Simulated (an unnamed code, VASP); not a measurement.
# Ta2BPSNO (Ta2NOS MXene under honeycomb BP, AB): VASP beside the unnamed code

Wanted: the spread between two codes on one cell, functional and k mesh. The cell is taken from a series of runs on this material, whose earlier steps may have relaxed, scaled, displaced or heated it; both programs get it as it stands.

Calculated with the unnamed code; plane waves, with VASP 6.6.1 beside it; PBE.

**1. The structure**

The cell holds 7 atoms: 1 S, 2 Ta, 1 N, 1 O, 1 P and 1 B. Cell: a = 3.195 Å, b = 3.195 Å, c = 40.966 Å, α = 90.0°, β = 90.0°, γ = 120.0°. Vacuum lies along c.

**2. The unnamed code: single point, PBE**

The unnamed code runs on its default PAW (the set named soft_2) files.

A single point takes one fixed geometry, so differences don't come from the geometry; what else differs is listed under the comparison.

The input, input.yaml:

```yaml
crystal:
  lattice:
    - [3.1953606426, 0.0, 0.0]
    - [-1.5976803213, 2.7672634908, 0.0]
    - [0.0, 0.0, 40.9658518785]
  atoms:
    - { symbol: S, position: [0.3333333333, 0.6666666667, 0.2023851981] }
    - { symbol: Ta, position: [0.6666666667, 0.3333333333, 0.2419372539], spin: 1.0 }
    - { symbol: "N", position: [0.0, 0.0, 0.2721179496] }
    - { symbol: Ta, position: [0.3333333333, 0.6666666667, 0.2991900985], spin: 1.0 }
    - { symbol: O, position: [0.6666666667, 0.3333333333, 0.324709965] }
    - { symbol: P, position: [0.0, 0.0, 0.4028763644] }
    - { symbol: B, position: [0.6666666667, 0.3333333333, 0.4028394206] }
magnetization:
  spin_polarized: true
kpoints:
  mp_grid: { grid: [12, 12, 1] }
hamiltonian:
  xc: pbe
scf:
  occupations: { method: fermi_dirac, width: 0.05 }
efield:
  axis: 3
  dipole_correction: true
  ramp_width: 0.05
output:
  forces: true
  write_potential: true
  write_density: true
  volumetric_format: npy
  elf: true
```

Started as:

```
dft run input.yaml --threads 2 --pin off --max-ram 4096MiB --backend cpu --events-out ev --progress --plain --runs-dir out
```

Numbers of over 12 decimals in the logs are rounded to 6 here.

Output:

```text
Engine: dft, x86_64-unknown-linux-gnu
Pseudopotentials: kind: paw
Pseudopotential: S, paw, valence charge 6, recommended cutoff 420 eV (normal), S.paw
Pseudopotential: Ta, paw, valence charge 13, recommended cutoff 420 eV (normal), Ta.paw
Pseudopotential: N, paw, valence charge 5, recommended cutoff 420 eV (normal), N.paw
Pseudopotential: O, paw, valence charge 6, recommended cutoff 420 eV (normal), O.paw
Pseudopotential: P, paw, valence charge 5, recommended cutoff 420 eV (normal), P.paw
Pseudopotential: B, paw, valence charge 3, recommended cutoff 420 eV (normal), B.paw
Functional definition: PBE
  parameter kappa = 0.804
  parameter beta = 0.066725
  exchange = pbe_x(kappa = kappa, mu = beta*pi^2/3)
  correlation = pbe_c(beta = beta)
Crystal: 7 atoms, lattice volume = 362.237 Å³
Basis set: ecut = 420 eV, 7169 PW (Γ), exchange–correlation on 48×48×576 points (8 copies of the dense FFT grid, shifted against one another)
Bands: 34, of which v1, the nominal top of the filled ones, is band 26 counted from 1 (25 counted from 0)
Symmetry: 6 space group operations
k-points: 19 of 144 (time reversal used)
Non-local potential: S, projectors of the file, l = 0: 2, l = 1: 2, l = 2: 2
Non-local potential: Ta, projectors of the file, l = 0: 3, l = 1: 2, l = 2: 2, l = 3: 1
Non-local potential: N, projectors of the file, l = 0: 2, l = 1: 2, l = 2: 1
Non-local potential: O, projectors of the file, l = 0: 2, l = 1: 2, l = 2: 1
Non-local potential: P, projectors of the file, l = 0: 2, l = 1: 2, l = 2: 2
Non-local potential: B, projectors of the file, l = 0: 2, l = 1: 2, l = 2: 1
PAW form: soft (Blöchl's): semilocal exchange-correlation on the pseudo side does not see the compensation charge
PAW one-centre angular grid: S, 110 points (default); XC on 64 Gauss nodes
PAW one-centre angular grid: Ta, 590 points (default); XC on 64 Gauss nodes
PAW one-centre angular grid: N, 110 points (default); XC on 64 Gauss nodes
PAW one-centre angular grid: O, 110 points (default); XC on 64 Gauss nodes
PAW one-centre angular grid: P, 110 points (default); XC on 64 Gauss nodes
PAW one-centre angular grid: B, 110 points (default); XC on 64 Gauss nodes
Starting moments: Σ|m| = 2 μB on 2 of 7 sites
Initial wavefunctions: pseudopotential atomic-orbital guess
Functional: x = pbe(κ = 0.804, μ = 0.219515), c = pbe(β = 0.066725)
SCF iter   1: F=—  HF=-22638.885779 eV  |F-HF|=—  |Δ(HF+E_count)|=         —  Δρ=3.33e-2 (↑3.33e-2 ↓2.98e-2)  dr2=1.60e1  dr2_m=2.60e-1  M=0.161 μB ∫|m|=0.293 μB  β_m=0.33  ethr=3.10e-3  p=0.000 e·Å  D=1.03e-6 V/Å  ΔV_dip=-0.00 eV  dr2_dipole=4.79e-2  V_vac-E_F(+/−)=6.47/6.47 eV  ⟨swp⟩=12.0  Hψ=8145  notcnv=0  defer=3
Mixer restart at iter 1: flushing history
efield: sawtooth ramp at fractional position 0.7776 (placed from the atoms, in the widest stretch of the axis that holds none; the zero of the levels goes with the place), width 0.0500; the density the first Hamiltonian is built on has a dipole p = 0.000 e·Å; the dipole correction subtracts the counter field D = 1.03e-6 V/Å, which shifts the + side's vacuum level by -0.00 eV against the − side's; the planar-averaged density in the ramp window peaks in size at 2.2e-6 e/Å³
preconditioner: auto → LDOS  [metal: Δε(μ)=0.116 eV  Ē_g=10.143 eV  σ=0.050 eV  W_gap=0.50  n_scr=24 (ndim 8)  ℏωp=11.2 eV  f_vac=0.699  D(μ)=1.15/eV (n_scr^D=8)]
spin=Collinear: LDOS preconditioning applied to the charge; magnetization (m = ρ↑ − ρ↓) channel mixes plain (no charge-response kernel on spin).
SCF iter   2: F=—  HF=-22635.191485 eV  |F-HF|=—  |Δ(HF+E_count)|=    3.69e0  Δρ=1.69e-2 (↑1.69e-2 ↓1.37e-2)  dr2=3.38e0  dr2_m=1.29e-1  M=0.107 μB ∫|m|=0.217 μB  β_m=0.42  ethr=3.10e-3  p=-0.020 e·Å  D=-1.01e-2 V/Å  ΔV_dip=0.41 eV  dr2_dipole=1.85e-3  V_vac-E_F(+/−)=5.87/5.46 eV  ⟨swp⟩=3.7  Hψ=2791  notcnv=0  defer=68
density mixer auto → msr1: a metal under ldos (density of states about μ 0.47 of a free-electron gas's, 24 screened modes)
SCF iter   3: F=—  HF=-22634.198987 eV  |F-HF|=—  |Δ(HF+E_count)|=   9.92e-1  Δρ=5.75e-3 (↑5.75e-3 ↓4.96e-3)  dr2=1.75e-1  dr2_m=2.41e-2  M=0.048 μB ∫|m|=0.116 μB  β_m=0.50  ethr=3.10e-3  p=0.016 e·Å  D=8.03e-3 V/Å  ΔV_dip=-0.33 eV  dr2_dipole=2.34e-5  V_vac-E_F(+/−)=4.72/5.05 eV  ⟨swp⟩=3.1  Hψ=2679  notcnv=0  defer=70
SCF iter   4: F=—  HF=-22634.188628 eV  |F-HF|=—  |Δ(HF+E_count)|=   1.04e-2  Δρ=2.03e-3 (↑2.03e-3 ↓1.78e-3)  dr2=6.29e-2  dr2_m=3.73e-3  M=0.022 μB ∫|m|=0.060 μB  β_m=0.48  ethr=3.43e-4  p=-0.017 e·Å  D=-8.70e-3 V/Å  ΔV_dip=0.36 eV  dr2_dipole=9.16e-3  V_vac-E_F(+/−)=5.36/5.00 eV  ⟨swp⟩=3.1  Hψ=2243  notcnv=0  defer=72
[...]
SCF iter   9: F=—  HF=-22634.184916 eV  |F-HF|=—  |Δ(HF+E_count)|=   4.27e-7  Δρ=1.27e-5 (↑1.27e-5 ↓9.91e-6)  dr2=2.15e-7  dr2_m=3.55e-7  M=0.000 μB ∫|m|=0.001 μB  β_m=0.80  ethr=2.53e-8  p=0.002 e·Å  D=1.11e-3 V/Å  ΔV_dip=-0.05 eV  dr2_dipole=2.80e-9  V_vac-E_F(+/−)=4.99/5.04 eV  ⟨swp⟩=2.7  Hψ=1989  notcnv=0  defer=69
SCF iter  10: F=—  HF=-22634.184917 eV  |F-HF|=—  |Δ(HF+E_count)|=   1.14e-6  Δρ=2.51e-6 (↑2.51e-6 ↓2.49e-6)  dr2=1.08e-7  dr2_m=1.16e-8  M=-0.000 μB ∫|m|=0.000 μB  β_m=0.83  ethr=4.22e-10  p=0.002 e·Å  D=1.10e-3 V/Å  ΔV_dip=-0.05 eV  dr2_dipole=1.46e-8  V_vac-E_F(+/−)=4.99/5.04 eV  ⟨swp⟩=3.0  Hψ=2768  notcnv=0  defer=69
SCF iter  11: F=—  HF=-22634.184918 eV  |F-HF|=—  |Δ(HF+E_count)|=   1.51e-7  Δρ=1.00e-6 (↑8.51e-7 ↓1.00e-6)  dr2=1.79e-8  dr2_m=3.47e-10  M=-0.000 μB ∫|m|=0.000 μB  β_m=0.72  ethr=2.11e-10  p=0.002 e·Å  D=1.10e-3 V/Å  ΔV_dip=-0.04 eV  dr2_dipole=1.32e-9  V_vac-E_F(+/−)=4.99/5.04 eV  ⟨swp⟩=2.1  Hψ=1832  notcnv=0  defer=69
SCF iter  12: F=—  HF=-22634.184918 eV  |F-HF|=—  |Δ(HF+E_count)|=   5.61e-9  Δρ=3.32e-7 (↑3.32e-7 ↓2.44e-7)  dr2=2.16e-9  dr2_m=8.08e-11  M=0.000 μB ∫|m|=0.000 μB  β_m=0.75  ethr=3.51e-11  p=0.002 e·Å  D=1.09e-3 V/Å  ΔV_dip=-0.04 eV  dr2_dipole=3.96e-10  V_vac-E_F(+/−)=4.99/5.04 eV  ⟨swp⟩=19.9  Hψ=11268  notcnv=0
SCF iter  13: F=-22634.184918 eV  HF=-22634.184918 eV  |F-HF|=2.98e-10  |Δ(HF+E_count)|=   1.09e-8  Δρ=8.14e-8 (↑6.08e-8 ↓8.14e-8)  dr2=9.24e-11  dr2_m=1.34e-12  M=-0.000 μB ∫|m|=0.000 μB  ethr=4.24e-12  p=0.002 e·Å  D=1.09e-3 V/Å  ΔV_dip=-0.04 eV  dr2_dipole=2.07e-12  V_vac-E_F(+/−)=4.99/5.04 eV  ⟨swp⟩=9.0  Hψ=7364  notcnv=0
SCF 1 converged in 13 iterations: F = -22634.184918 eV  dr2 = 9.24e-11
  greatest PAW one-centre occupation: 0.999 electrons in one spin orbital (limit 2), on the Ta atom at site 1 (counted from 0), in its partial waves of l = 0
WARN: the starting moments were not kept: the SCF closed with an absolute magnetisation of 3.3e-6 μB, where they sum to 2 μB in size (2 sites). That is at most 0.1 of that sum. Measured as dr2_m measures the in/out step, that magnetisation stands 7.0e-13 eV from none, at or under the dr2_threshold of 1.0e-7 eV: it is no larger than a step whose dr2_m would equal this threshold. The system may hold no moment; this SCF [...]
WARN: The output density's exchange-correlation potential varies sharply where the density is thin. Do not read a vacuum level from v_tot or v_xc, or from such a field of the output density. On a cell that repeats whose density bears no net charge and no dipole along the vacuum's axis use v_es (v_loc + v_h of the components); under efield.dipole_correction with no amplitude use v_es + v_field, which holds any externa [...]
SCF converged after 13 iterations
Magnetization: -0.0000 μB (25.5000 up, 25.5000 down)
Absolute magnetization: 0.0000 μB (∫|ρ↑−ρ↓|, with the PAW one-centre terms)
Spin contamination: 0.0000 ħ² per cell (⟨S²⟩ above its minimum at these occupations)
Per-site moments (μB) at R_I (Å): [(2.835822794409769e-7, 1.012833), (-2.899291972656947e-7, 0.916091), (-2.05870821750236e-7, 0.887920), (2.4928983727069793e-7, 0.874694), (1.3017868087667384e-9, 0.874694), (-2.5484479189898813e-7, 0.760998), (3.3853498621438206e-7, 0.760998)]
Free energy (F): -22634.184918 eV
Harris-Foulkes:  -22634.184918 eV  (|F-HF|=2.98e-10)
Internal energy: -22634.174308 eV  (E = F + TS)
E sigma→0 (E₀):  -22634.179613 eV
Entropy (-TS):   -0.010609 eV (-1.516 meV/atom)
Fermi energy:    -0.400753 eV
Dipole field:    D = 0.001092 V/Å  (p = 0.002186 e·Å, saw-weighted, corrected)
Work function:   Φ+ = 4.9937 eV   Φ− = 5.0384 eV
Levels:          The Fermi level and band energies are counted from a zero that moves with the ramp; work functions are not
--- Per-component energies (eV) ---
  E_band       = -981.943491
  E_kinetic    = 1268.722038
  E_local      = -116139.625830  (includes V_loc(G=0)·N_el)
  E_nonlocal   = 196.923080
  E_hartree    = 57378.023633
  E_xc         = -763.422267
  E_vxc        = -767.392027  (∫ρ·V_xc dr)
  E_paw        = -18327.358926  (= ΣΔE_a)
  E_vpaw       = -296.650409  (= ΣTr[D̂ρ^β])
  E_aug_tail   = 0.002877  (compensation charges beyond the density's cutoff)
  E_efield     = 0.000001  (sawtooth field / dipole correction)
  E_vefield    = 0.029238  (∫n·V_field dr)
  E_ewald      = 53752.561085
  E_smearing   = -0.010609  (= −TS)
  E_closure    = 0.000000  (closes the sum)
  Σ components = -22634.184918   (vs F -22634.184918, Δ=0.00e0)
--- Forces (eV/Å), atoms counted from 1 ---
  atom   1  S     -0.00000000     0.00000000    -0.13839571
  atom   2  Ta     0.00000000    -0.00000000    -0.06787729
  atom   3  N      0.00000000    -0.00000000     0.01247882
  atom   4  Ta     0.00000000    -0.00000000     0.01826493
  atom   5  O      0.00000000    -0.00000000     0.01765056
  atom   6  P     -0.00000000    -0.00000000     0.10684448
  atom   7  B      0.00000000    -0.00000000     0.05103199
  max |Σ_I F_I| component: 2.22e-6 eV/Å
--- Band table (eV; the first three rows and the last of 38) ---
  k-point 0 ↑: bands = [... 22 lower, -2.1125, -2.1125, -1.6133, -1.6133, -1.0600, 0.5015, 0.9739, 0.9739, ... 4 higher]
  k-point 1 ↑: bands = [... 22 lower, -2.4231, -2.3927, -1.6169, -1.1911, -0.8014, 0.5870, 1.0620, 1.1288, ... 4 higher]
  k-point 2 ↑: bands = [... 22 lower, -2.8739, -2.6745, -2.0574, -0.6539, -0.3260, 0.7368, 1.4260, 1.5337, ... 4 higher]
  k-point 18 ↓: bands = [... 22 lower, -4.3188, -0.8909, -0.5495, -0.1583, 0.0089, 0.4789, 1.7729, 2.1523, ... 4 higher]
```

The job ended after 26 s (2 threads of Intel Xeon 6975P-C (Granite Rapids), shared host; peak memory 0.89 GiB).

(Continued in part 2 of 2.)

[Lines on the potential files, build, host, timing and source positions are cut from VASP's logs without a mark.]

[Logs are printed without paths, hosts, clocks, repeated set-up lines and the standing remarks that a program may print on its own settings, such as how far it seeks lower states.]

[Hosts, paths, dates, database ids (printed as entryN), source tags and the programs' standing remarks are cut or masked in the printed files.]

[VASP runs that did not converge can be left out without a line of their own.]
